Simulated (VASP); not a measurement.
Computed with vdW-DF-cx, VASP's PBE PAW potentials (set 64) (plane waves; VASP).

Input for VASP

**KPOINTS**
```
Automatic mesh
0
Gamma
9 9 9
0 0 0
```

**POSCAR**
```
YN
1
    0.0000000000     2.4807510755     2.4807510755
    2.4807510755     0.0000000000     2.4807510755
    2.4807510755     2.4807510755     0.0000000000
Y N
1 1
Direct
  0.0000000000   0.0000000000   0.0000000000
  0.5000000000   0.5000000000   0.5000000000
```

INCAR:
```
AGGAC=0.0
ALGO=Normal
EDIFF=1E-7
ENCUT=520
GGA=CX
ISIF=2
ISMEAR=0
LASPH=.TRUE.
LCHARG=.FALSE.
LMAXMIX=4
LREAL=.FALSE.
LUSE_VDW=.TRUE.
LWAVE=.FALSE.
NELM=100
PREC=Accurate
SIGMA=0.05
SYSTEM=YN
```

POTCAR, in this order: Y_sv N (PBE.64 set). Program: vasp_std.

What VASP printed:

### OUTCAR
```
 ion  position               nearest neighbor table
   1  0.000  0.000  0.000-   2 2.48   2 2.48   2 2.48   2 2.48   2 2.48   2 2.48
   2  0.500  0.500  0.500-   1 2.48   1 2.48   1 2.48   1 2.48   1 2.48   1 2.48
  LATTYP: Found a face centered cubic cell.
 ALAT       =     4.9615021510
 Subroutine PRICEL returns:
 Original cell was already a primitive cell.
 Subroutine GETGRP returns: Found 48 space group operations
The static configuration has the point symmetry O_h .
The dynamic configuration has the point symmetry O_h .
 Subroutine INISYM returns: Found 48 space group operations
 Subroutine IBZKPT returns following result:
 Found     35 irreducible k-points:

 Following reciprocal coordinates:
            Coordinates               Weight
  0.000000  0.000000  0.000000      1.000000
  0.111111  0.000000  0.000000      8.000000
  0.222222  0.000000  0.000000      8.000000
  0.333333  0.000000  0.000000      8.000000
  0.444444  0.000000  0.000000      8.000000
  0.111111  0.111111  0.000000      6.000000
  0.222222  0.111111  0.000000     24.000000
  0.333333  0.111111  0.000000     24.000000
  0.444444  0.111111  0.000000     24.000000
...
```

**OSZICAR**
```
       N       E                     dE             d eps       ncg     rms          rms(c)
DAV:   1     0.597189244281E+02    0.59719E+02   -0.87503E+03   840   0.134E+03
DAV:   2    -0.150839983031E+02   -0.74803E+02   -0.68267E+02  1140   0.250E+02
DAV:   3    -0.183669202991E+02   -0.32829E+01   -0.32586E+01  1104   0.469E+01
DAV:   4    -0.184623386711E+02   -0.95418E-01   -0.95368E-01  1044   0.739E+00
DAV:   5    -0.184646874980E+02   -0.23488E-02   -0.23487E-02  1100   0.922E-01    0.291E+01
DAV:   6    -0.151551078193E+02    0.33096E+01   -0.17545E+01   984   0.292E+01    0.305E+01
DAV:   7    -0.149593000782E+02    0.19581E+00   -0.13440E+00  1032   0.878E+00    0.227E+01
DAV:   8    -0.149412311160E+02    0.18069E-01   -0.31303E-01   980   0.531E+00    0.803E+00
DAV:   9    -0.149279514013E+02    0.13280E-01   -0.47904E-02  1048   0.190E+00    0.740E-01
DAV:  10    -0.149281226413E+02   -0.17124E-03   -0.60876E-04  1016   0.254E-01    0.606E-01
DAV:  11    -0.149283505539E+02   -0.22791E-03   -0.65939E-04  1004   0.285E-01    0.725E-02
DAV:  12    -0.149283520105E+02   -0.14566E-05   -0.67686E-05  1060   0.730E-02    0.105E-01
DAV:  13    -0.149283513443E+02    0.66616E-06   -0.47630E-06  1116   0.188E-02    0.231E-02
DAV:  14    -0.149283511497E+02    0.19457E-06   -0.55534E-07  1028   0.726E-03    0.101E-02
DAV:  15    -0.149283509538E+02    0.19594E-06   -0.19909E-07   812   0.473E-03    0.724E-04
DAV:  16    -0.149283509420E+02    0.11762E-07   -0.67463E-09   464   0.851E-04
   1 F= -.14928351E+02 E0= -.14928351E+02  d E =-.852052E-07
```

OUTCAR:
```
------------------------ aborting loop because EDIFF is reached ----------------------------------------
  FORCE on cell =-STRESS in cart. coord.  units (eV):
  Direction    XX          YY          ZZ          XY          YZ          ZX
  --------------------------------------------------------------------------------------
  Total       -1.6770419     -1.6770419     -1.6770419      0.0000000      0.0000000      0.0000000
  in kB      -87.9984310    -87.9984310    -87.9984310      0.0000000      0.0000000      0.0000000
  external PRESSURE =     -87.9984310 kB  Pullay stress =       0.0000000 kB
  volume of cell :       30.53
      direct lattice vectors                 reciprocal lattice vectors
     0.000000000  2.480751076  2.480751076    -0.201551863  0.201551863  0.201551863
     2.480751076  0.000000000  2.480751076     0.201551863 -0.201551863  0.201551863
     2.480751076  2.480751076  0.000000000     0.201551863  0.201551863 -0.201551863
 POSITION                                       TOTAL-FORCE (eV/Angst)
 -----------------------------------------------------------------------------------
      0.00000      0.00000      0.00000         0.000000      0.000000      0.000000
      2.48075      2.48075      2.48075        -0.000000      0.000000     -0.000000
 -----------------------------------------------------------------------------------
    total drift:                                0.000000      0.000000      0.000000
  FREE ENERGIE OF THE ION-ELECTRON SYSTEM (eV)
  ---------------------------------------------------
  free  energy   TOTEN  =       -14.9283509420 eV

  energy  without entropy=      -14.9283508568  energy(sigma->0) =      -14.92835090
```
(Selected blocks of OUTCAR.)

The compound is YN in the rock salt structure. This cell is one point of a volume scan, at 1.06 of the reference volume.
